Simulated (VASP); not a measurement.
# Gap, carriers and strain in SnTe2

Aim: the gap of SnTe2, the masses at its band edges and their response to strain. The cell is generated by rule, not measured, and may not be a known phase.

Calculated with VASP 6.6.1; PBE; plane waves and PAW (Sn_d, Te), in the first sound run; inputs show where later runs differ.

The structure was built from a prototype and need not be the compound's stable phase.

### Step 1. Starting point

It takes space group Fm-3m (No. 225, cubic). Conventional cell: a = 7.590 Å, b = 7.590 Å, c = 7.590 Å, α = 90.00°, β = 90.00°, γ = 90.00°. Sn has 8 Te at 3.29 Å nearest. Te has 4 Sn at 3.29 Å nearest. Farther neighbours and most contacts between anions are not listed.

### Step 2. Relaxation of the atoms

The cell is kept as given; the atoms are relaxed first, so that no residual force shifts the band edges.

INCAR

```
SYSTEM = SnTe2
PREC = Accurate
ENCUT = 400
EDIFF = 1E-06
NELM = 100
ISMEAR = 0
SIGMA = 0.02
LREAL = .FALSE.
ALGO = Normal
GGA = PE
NBANDS = 19
LORBIT = 11
LWAVE = .FALSE.
LCHARG = .FALSE.
KPAR = 4
IBRION = 2
NSW = 40
ISIF = 2
EDIFFG = -0.005
```

POSCAR

```
SnTe2
1.0
    0.0000000000      3.7948100000      3.7948100000
    3.7948100000      0.0000000000      3.7948100000
    3.7948100000      3.7948100000      0.0000000000
Sn Te
1 2
Direct
    0.0000000000      0.0000000000      0.0000000000
    0.2500000000      0.2500000000      0.2500000000
    0.7500000000      0.7500000000      0.7500000000
```

KPOINTS

```
Automatic mesh
0
Gamma
6 6 6
0 0 0
```

PAW data sets: Sn_d and Te (PBE family, release 64).

Started as:

```bash
$ mpirun -np 4 vasp_std
```

The log of the run:

```text
[banner, memory and clock lines left out]
running    4 mpi-ranks, on    1 nodes
 distrk:  each k-point on    1 cores,    4 groups
 distr:  one band on    1 cores,    1 groups

 POSCAR found type information on POSCAR SnTe
 POSCAR found :  2 types and       3 ions
 LDA part: xc-table for (Slater+PW92), standard interpolation
 POSCAR, INCAR and KPOINTS ok, starting setup
 FFT: planning ... GRIDC
 FFT: planning ... GRID_SOFT
 FFT: planning ... GRID
 WAVECAR not read
 entering main loop
       N       E                     dE             d eps       ncg     rms          rms(c)
DAV:   1     0.158317541340E+03    0.15832E+03   -0.10145E+04   616   0.113E+03
DAV:   2     0.628241592574E+01   -0.15204E+03   -0.14872E+03   668   0.289E+02
DAV:   3    -0.914898518964E+01   -0.15431E+02   -0.15161E+02   721   0.947E+01
DAV:   4    -0.971091572030E+01   -0.56193E+00   -0.56064E+00   688   0.192E+01
DAV:   5    -0.973419489017E+01   -0.23279E-01   -0.23278E-01   800   0.390E+00    0.524E+00
DAV:   6    -0.970917146624E+01    0.25023E-01   -0.73628E-02   699   0.219E+00    0.338E+00
DAV:   7    -0.971184373172E+01   -0.26723E-02   -0.41233E-02   705   0.127E+00    0.377E-01
DAV:   8    -0.971094180255E+01    0.90193E-03   -0.11435E-02   668   0.900E-01    0.115E-01
DAV:   9    -0.971105304035E+01   -0.11124E-03   -0.13050E-03   680   0.330E-01    0.448E-02
DAV:  10    -0.971107246122E+01   -0.19421E-04   -0.21505E-04   656   0.131E-01    0.159E-02
DAV:  11    -0.971108865070E+01   -0.16189E-04   -0.48943E-05   686   0.413E-02    0.176E-02
DAV:  12    -0.971108827782E+01    0.37288E-06   -0.83203E-06   680   0.219E-02
   1 F= -.97110883E+01 E0= -.97102476E+01  d E =-.971109E+01
 curvature:   0.00 expect dE= 0.000E+00 dE for cont linesearch  0.000E+00
 trial: gam= 0.00000 g(F)=  0.103E-47 g(S)=  0.000E+00 ort = 0.000E+00 (trialstep = 0.100E+01)
 search vector abs. value=  0.100E-09
 reached required accuracy - stopping structural energy minimisation
```

The job ended after 12 s (4 MPI ranks of Intel Xeon Platinum 8259CL at 2.50GHz (Skylake/Cascade Lake), shared host; peak memory 0.83 GiB; 46 s of CPU time).

Lines that name or quote the potential files are left out of all logs, and their timing lines are given in words.

Parts of OUTCAR (step 2):

```text
ion  position               nearest neighbor table
   1  0.000  0.000  0.000-   3 3.29   3 3.29   3 3.29   2 3.29   3 3.29   2 3.29   2 3.29   2 3.29

  LATTYP: Found a face centered cubic cell.
 ALAT       =     7.5896200000

 Subroutine GETGRP returns: Found 48 space group operations
 (whereof 48 operations were pure point group operations)

The static configuration has the point symmetry O_h .

 Found     16 irreducible k-points:

   k-points           NKPTS =     16   k-points in BZ     NKDIM =     16   number of bands    NBANDS=     19

   dimension x,y,z NGX =    36 NGY =   36 NGZ =   36
   dimension x,y,z NGXF=    72 NGYF=   72 NGZF=   72

   ENCUT  =  400.0 eV  29.40 Ry    5.42 a.u.   8.75  8.75  8.75*2*pi/ulx,y,z

   NELECT =      26.0000    total number of electrons

 k-points in reciprocal lattice and weights: Automatic mesh
   0.00000000  0.00000000  0.00000000       0.005
   0.16666667  0.00000000  0.00000000       0.037
   0.33333333  0.00000000  0.00000000       0.037
   0.50000000  0.00000000  0.00000000       0.019
   0.16666667  0.16666667  0.00000000       0.028
   0.33333333  0.16666667  0.00000000       0.111
   0.50000000  0.16666667  0.00000000       0.111
  -0.33333333  0.16666667  0.00000000       0.111
  -0.16666667  0.16666667  0.00000000       0.056
[...]
-0.33333333  0.33333333  0.16666667       0.111
  -0.33333333  0.50000000  0.16666667       0.056

 average (electrostatic) potential at core
       1-102.2560       2 -89.6430       3 -89.6430

 E-fermi :   4.7208

 k-point     1 :       0.0000    0.0000    0.0000
  band No.  band energies     occupation
    ...
     10       2.3420      2.00000
     11       2.3420      2.00000
     12       3.4787      2.00000
     13       3.4787      2.00000
     14       3.4787      2.00000
     15       6.3937      0.00000
     16       6.3937      0.00000
     17       6.3937      0.00000
     18       9.6400      0.00000
     19       9.6400      0.00000

 k-point     2 :       0.1667    0.0000    0.0000
  band No.  band energies     occupation
    ...
     10       2.2437      2.00000
     11       2.2437      2.00000
     12       3.4186      2.00000
     13       3.4186      2.00000
     14       4.4311      2.00000
     15       6.5401      0.00000
     16       6.5842      0.00000
     17       6.5842      0.00000
     18      10.2570      0.00000
     19      10.2570      0.00000

 k-point     3 :       0.3333    0.0000    0.0000
  band No.  band energies     occupation
    ...
      9       2.1111      2.00000
     10       2.1111      2.00000
     11       2.3090      2.00000
     12       3.1999      2.00000
     13       3.1999      2.00000
     14       5.0520      0.00000
     15       7.2667      0.00000
     16       7.2667      0.00000
     17       7.8863      0.00000
     18      10.9304      0.00000
    ...

  Total       -1.3469642     -1.3469642     -1.3469642     -0.0000000     -0.0000000     -0.0000000
  in kB      -19.7454273    -19.7454273    -19.7454273     -0.0000000     -0.0000000     -0.0000000
  external PRESSURE =     -19.7454273 kB  Pullay stress =       0.0000000 kB

  energy-cutoff  :      400.00
  volume of cell :      109.29
      direct lattice vectors                 reciprocal lattice vectors
     0.000000000  3.794810000  3.794810000    -0.131758902  0.131758902  0.131758902
     3.794810000  0.000000000  3.794810000     0.131758902 -0.131758902  0.131758902
     3.794810000  3.794810000  0.000000000     0.131758902  0.131758902 -0.131758902

 POSITION                                       TOTAL-FORCE (eV/Angst)
 -----------------------------------------------------------------------------------
      0.00000      0.00000      0.00000        -0.000000     -0.000000     -0.000000
      1.89741      1.89741      1.89741         0.000000     -0.000000      0.000000
      5.69222      5.69222      5.69222         0.000000      0.000000     -0.000000
 -----------------------------------------------------------------------------------
    total drift:                               -0.000000      0.000000      0.000000

  FREE ENERGIE OF THE ION-ELECTRON SYSTEM (eV)
  ---------------------------------------------------
  free  energy   TOTEN  =        -9.7110882778 eV

  energy  without entropy=       -9.7094069457  energy(sigma->0) =       -9.71024761

 reached required accuracy - stopping structural energy minimisation

 total charge
# of ion       s       p       d       tot
------------------------------------------
    1        1.359   0.688   9.981  12.028
    2        1.414   1.834   0.021   3.269
    3        1.414   1.834   0.021   3.269
--------------------------------------------------
tot          4.188   4.355  10.024  18.567

[... 3 further parts left out ...]
```

The k-mesh is coarse for a metal. The run keeps the 48 symmetry operations of its start, so it cannot find a distortion of lower symmetry.

The forces vanish from the start, and no atom moves.

Numbers from this step:

* SCF cycles: 12
* electrons: 26
* bands: 19
* irreducible k-points: 16
* symmetry operations: 48
* free energy (TOTEN): -9.711 eV
* energy at zero smearing: -9.710 eV
* Fermi energy: 4.721 eV
* pressure: -1.975 GPa
* metallic: yes

### Step 3. Bands on a dense mesh

A dense even mesh and a path are solved together, since either alone can miss a band edge.

Edit INCAR of step 2 so:

```diff
@@ -10,3 +10,3 @@
 GGA = PE
-NBANDS = 19
+NBANDS = 26
 LORBIT = 11
@@ -15,5 +15,2 @@
 KPAR = 4
-IBRION = 2
-NSW = 40
 ISIF = 2
-EDIFFG = -0.005
```

POSCAR is that of step 2.

KPOINTS

```
Automatic mesh
0
Gamma
10 10 10
0 0 0
```

KPOINTS_OPT

```
Line mode
24
Line-mode
Reciprocal
  0.00000000   0.00000000   0.00000000 GAMMA
  0.50000000   0.00000000   0.50000000 X

  0.50000000   0.00000000   0.50000000 X
  0.50000000   0.25000000   0.75000000 W

  0.50000000   0.25000000   0.75000000 W
  0.37500000   0.37500000   0.75000000 K

  0.37500000   0.37500000   0.75000000 K
  0.00000000   0.00000000   0.00000000 GAMMA

  0.00000000   0.00000000   0.00000000 GAMMA
  0.50000000   0.50000000   0.50000000 L

  0.50000000   0.50000000   0.50000000 L
  0.62500000   0.25000000   0.62500000 U

  0.62500000   0.25000000   0.62500000 U
  0.50000000   0.25000000   0.75000000 W

  0.50000000   0.25000000   0.75000000 W
  0.50000000   0.50000000   0.50000000 L

  0.50000000   0.50000000   0.50000000 L
  0.37500000   0.37500000   0.75000000 K

  0.62500000   0.25000000   0.62500000 U
  0.50000000   0.00000000   0.50000000 X
```

Started as:

```bash
$ mpirun -np 4 vasp_std
```

The log of the run:

```text
[... set-up lines as in an earlier step ...]
 entering main loop
       N       E                     dE             d eps       ncg     rms          rms(c)
DAV:   1     0.165333510486E+03    0.16533E+03   -0.94892E+03  2464   0.825E+02
DAV:   2     0.101256778794E+02   -0.15521E+03   -0.14711E+03  2550   0.246E+02
DAV:   3    -0.898041498777E+01   -0.19106E+02   -0.18791E+02  3080   0.804E+01
DAV:   4    -0.970446768975E+01   -0.72405E+00   -0.72290E+00  2942   0.166E+01
DAV:   5    -0.973227796494E+01   -0.27810E-01   -0.27809E-01  3568   0.327E+00    0.521E+00
DAV:   6    -0.970980860914E+01    0.22469E-01   -0.57249E-02  3042   0.155E+00    0.334E+00
DAV:   7    -0.971215312294E+01   -0.23445E-02   -0.30320E-02  3068   0.834E-01    0.381E-01
DAV:   8    -0.971181412707E+01    0.33900E-03   -0.48810E-03  2982   0.481E-01    0.899E-02
DAV:   9    -0.971203435734E+01   -0.22023E-03   -0.34796E-04  2630   0.947E-02    0.317E-02
DAV:  10    -0.971205376811E+01   -0.19411E-04   -0.20482E-05  3062   0.210E-02    0.236E-02
DAV:  11    -0.971206497170E+01   -0.11204E-04   -0.22039E-05  2594   0.223E-02    0.581E-03
DAV:  12    -0.971206522153E+01   -0.24983E-06   -0.91069E-07  2328   0.729E-03
   1 F= -.97120652E+01 E0= -.97115341E+01  d E =-.106220E-02
 Start KPOINTS_OPT (optional k-point list driver)
k-point batch [1-47\240]
       N       E                     dE             ncg
DAV:   1     0.537703484381E+03   -0.22153E+05     2488
DAV:   2    -0.676101413739E+04   -0.72987E+04     2594
DAV:   3    -0.765939483037E+04   -0.89838E+03     3030
DAV:   4    -0.769345196771E+04   -0.34057E+02     2784
DAV:   5    -0.769472478606E+04   -0.12728E+01     3414
DAV:   6    -0.769475271997E+04   -0.27934E-01     2978
DAV:   7    -0.769475359607E+04   -0.87610E-03     3592
DAV:   8    -0.769475360564E+04   -0.95742E-05     2464
DAV:   9    -0.769475360627E+04   -0.62755E-06     1946
[...]
k-point batch [236-240\240]
       N       E                     dE             ncg
DAV:   1     0.254228658751E+05   -0.31592E+04      272
DAV:   2     0.246331656071E+05   -0.78970E+03      276
DAV:   3     0.245318026788E+05   -0.10136E+03      320
DAV:   4     0.245276561449E+05   -0.41465E+01      280
DAV:   5     0.245275130506E+05   -0.14309E+00      318
DAV:   6     0.245275080050E+05   -0.50456E-02      316
DAV:   7     0.245275078702E+05   -0.13480E-03      352
DAV:   8     0.245275078693E+05   -0.87169E-06      278
```

The job ended after 91 s (4 MPI ranks; peak memory 1.1 GiB).

Parts of OUTCAR (step 3):

```text
The static configuration has the point symmetry O_h .

 Found     47 irreducible k-points:

   k-points           NKPTS =     47   k-points in BZ     NKDIM =     47   number of bands    NBANDS=     26

   NELECT =      26.0000    total number of electrons

 E-fermi :   4.6955

 k-point     1 :       0.0000    0.0000    0.0000
  band No.  band energies     occupation
    ...
     10       2.3412      2.00000
     11       2.3412      2.00000
     12       3.4815      2.00000
     13       3.4815      2.00000
     14       3.4815      2.00000
     15       6.3955      0.00000
     16       6.3955      0.00000
     17       6.3955      0.00000
     18       9.6405      0.00000
     19       9.6405      0.00000
    ...

 k-point     2 :       0.1000    0.0000    0.0000
  band No.  band energies     occupation
    ...
     10       2.3007      2.00000
     11       2.3007      2.00000
     12       3.4638      2.00000
     13       3.4638      2.00000
     14       3.9459      2.00000
     15       6.4112      0.00000
     16       6.4562      0.00000
     17       6.4562      0.00000
     18       9.8757      0.00000
     19       9.8757      0.00000
    ...

  Total       -1.3020996     -1.3020996     -1.3020996      0.0000000     -0.0000000      0.0000000
  in kB      -19.0877482    -19.0877482    -19.0877482      0.0000000     -0.0000000      0.0000000
  external PRESSURE =     -19.0877482 kB  Pullay stress =       0.0000000 kB

 POSITION                                       TOTAL-FORCE (eV/Angst)
 -----------------------------------------------------------------------------------
      0.00000      0.00000      0.00000         0.000000      0.000000      0.000000
      1.89741      1.89741      1.89741        -0.000000     -0.000000     -0.000000
      5.69222      5.69222      5.69222         0.000000      0.000000      0.000000
 -----------------------------------------------------------------------------------
    total drift:                               -0.000000      0.000000      0.000000

  FREE ENERGIE OF THE ION-ELECTRON SYSTEM (eV)
  ---------------------------------------------------
  free  energy   TOTEN  =        -9.7120652215 eV

  energy  without entropy=       -9.7110030168  energy(sigma->0) =       -9.71153412

 total charge
# of ion       s       p       d       tot
------------------------------------------
    1        1.364   0.686   9.981  12.032
    2        1.414   1.834   0.021   3.269
    3        1.414   1.834   0.021   3.269
--------------------------------------------------
tot          4.192   4.353  10.024  18.569

[... 6 parts as in an earlier step ...]

[... 6 further parts left out ...]
```

Numbers from this step:

```
bands                   : 26
irreducible k-points    : 47
free energy (TOTEN)     : -9.712 eV
energy at zero smearing : -9.712 eV
Fermi energy            : 4.696 eV
pressure                : -1.909 GPa
```

The electronic bands at the labelled points (eV, zero at the Fermi level; # counts the bands kept):

| point | #3 | #4 | #5 | #6 | #7 | #8 | #9 | #10 |
| --- | --- | --- | --- | --- | --- | --- | --- | --- |
| Γ | -2.35 | -2.35 | -1.21 | -1.21 | -1.21 | 1.70 | 1.70 | 1.70 |
| 0.48 of the way | -3.27 | -1.15 | -1.08 | -0.32 | -0.32 | 1.24 | 2.85 | 2.85 |
| X | -3.85 | -1.53 | 0.44 | 0.44 | 0.98 | 1.97 | 3.97 | 3.97 |
| 0.52 of the way | -3.38 | -1.16 | -0.79 | 0.51 | 0.89 | 2.82 | 3.15 | 3.85 |
| W | -2.27 | -2.27 | -0.82 | 0.64 | 0.74 | 2.58 | 3.49 | 3.49 |
| 0.48 of the way | -2.96 | -1.55 | -0.83 | 0.33 | 0.77 | 2.77 | 3.39 | 3.58 |
| K | -3.57 | -0.93 | -0.85 | -0.20 | 0.79 | 3.11 | 3.41 | 3.43 |
| 0.48 of the way | -2.48 | -2.33 | -1.69 | -0.16 | -0.09 | 2.08 | 2.50 | 3.26 |
| Γ | -2.35 | -2.35 | -1.21 | -1.21 | -1.21 | 1.70 | 1.70 | 1.70 |
| 0.52 of the way | -2.53 | -2.48 | -1.39 | -1.39 | 0.19 | 2.23 | 2.23 | 2.46 |
| L | -2.62 | -2.27 | -1.63 | -1.63 | 0.52 | 3.13 | 3.13 | 4.18 |
| 0.48 of the way | -3.08 | -2.00 | -1.01 | -0.41 | 0.06 | 3.13 | 3.25 | 3.83 |
| U | -3.57 | -0.93 | -0.85 | -0.20 | 0.79 | 3.11 | 3.41 | 3.43 |
| 0.52 of the way | -2.96 | -1.55 | -0.83 | 0.33 | 0.77 | 2.77 | 3.39 | 3.58 |
| W | -2.27 | -2.27 | -0.82 | 0.64 | 0.74 | 2.58 | 3.49 | 3.49 |
| 0.52 of the way | -2.55 | -2.38 | -0.67 | -0.24 | -0.05 | 2.95 | 3.43 | 3.74 |
| L | -2.62 | -2.27 | -1.63 | -1.63 | 0.52 | 3.13 | 3.13 | 4.18 |
| 0.48 of the way | -3.08 | -2.00 | -1.01 | -0.41 | 0.06 | 3.13 | 3.25 | 3.83 |
| K | -3.57 | -0.93 | -0.85 | -0.20 | 0.79 | 3.11 | 3.41 | 3.43 |
| jump to U | -3.57 | -0.93 | -0.85 | -0.20 | 0.79 | 3.11 | 3.41 | 3.43 |
| 0.48 of the way | -3.77 | -1.31 | -0.13 | 0.23 | 0.93 | 2.59 | 3.57 | 3.80 |
| X | -3.85 | -1.53 | 0.44 | 0.44 | 0.98 | 1.97 | 3.97 | 3.97 |

Of the projections kept (Sn, Te), the largest for each band there; the rest of the weight can lie on other orbitals:

| point | #3 | #4 | #5 | #6 | #7 | #8 | #9 | #10 |
| --- | --- | --- | --- | --- | --- | --- | --- | --- |
| Γ | Te 0.96 | Te 0.96 | Te 0.60 | Te 0.60 | Te 0.60 | Te 0.61 | Te 0.61 | Te 0.61 |
| X | Te 0.74 | Te 0.58 | Te 0.97 | Te 0.97 | Te 1.00 | Sn 0.75 | Sn 0.69 | Sn 0.69 |
| W | Te 0.78 | Te 0.78 | Te 0.62 | Te 0.97 | Te 1.00 | Sn 0.80 | Sn 0.64 | Sn 0.64 |
| K | Te 0.73 | Te 0.77 | Te 0.62 | Te 0.97 | Te 0.99 | Sn 0.74 | Sn 0.69 | Sn 0.55 |
| Γ | Te 0.96 | Te 0.96 | Te 0.60 | Te 0.60 | Te 0.60 | Te 0.61 | Te 0.61 | Te 0.61 |
| L | Te 0.69 | Te 0.84 | Te 0.96 | Te 0.96 | Te 0.74 | Sn 0.58 | Sn 0.58 | Sn 0.72 |

At -1.9 GPa the cell is away from the equilibrium volume of this level: left free, it would shrink.

(Continued in part 2 of 3.)

[Lines on the potential files, build, host, timing and source positions are cut from VASP's logs without a mark.]

[Logs are printed without paths, hosts, clocks, repeated set-up lines and the standing remarks that a program may print on its own settings, such as how far it seeks lower states.]

[Hosts, paths, dates, database ids (printed as entryN), source tags and the programs' standing remarks are cut or masked in the printed files.]

[In band tables of VASP the shares of atoms and orbitals are scaled to a sum of 1 inside the atoms' spheres.]
